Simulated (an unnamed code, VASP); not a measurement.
Two plane-wave programs on Sr2YC6

```
Sr Y C
1.0
     0.00000    4.23618    4.23618
     4.23618    0.00000    4.23618
     4.23618    4.23618    0.00000
Sr Y C
2 1 6
Direct
  0.75000 0.75000 0.75000
  0.25000 0.25000 0.25000
  0.00000 0.00000 0.00000
  0.77030 0.22970 0.22970
  0.22970 0.77030 0.22970
  0.22970 0.77030 0.77030
  0.77030 0.77030 0.22970
  0.22970 0.22970 0.77030
  0.77030 0.22970 0.77030
```

Change from the starting cell: species swapped into the Cs2ReCl6 type (Fm-3m, No. 225).

Alike in both runs: task single point; functional PBE; k mesh 4 × 4 × 4; occupations gaussian, width 0.1 eV; no spin polarisation.

```csv
,VASP,unnamed code
version,VASP 6.6.1,unnamed code
potentials or method,"VASP PAW PBE potentials, release 64 (Sr_sv, Y_sv, C)","scalar-relativistic, plane waves, PAW"
plane-wave cutoff (eV),520,420
valence electrons in the cell,55,55
```

VASP gave:

- gap on the k mesh at the Fermi level (eV): none
- pressure (GPa): 10.3
- rms of the force components (eV/Å): 1.780

Task: Estimate the unnamed code's values.

Result: gap on the k mesh at the Fermi level (eV): none; pressure (GPa): 10.0; rms of the force components (eV/Å): 1.762.

Atom by atom the forces differ by 0.017 eV/Å (rms over components). A gap of «none» marks a metal or a gap that the smearing closes.

Caveats: forces of over 1 eV/Å show positions far from the minimum, so gaps and moduli don't describe the material at rest.

Time and hardware:

- unnamed code: 3.4 s of wall time on 1 thread of an Arm Neoverse V1, started by `dft run input.yaml --threads 1 --pin off --max-ram 2048MiB --backend cpu --events-out ev --progress --plain --runs-dir out`.

Each time is that of a single run on a host shared with other jobs, which can slow it. A run may also have computed things that aren't shown. The unnamed code was a development build. These times show the scale of the cost.
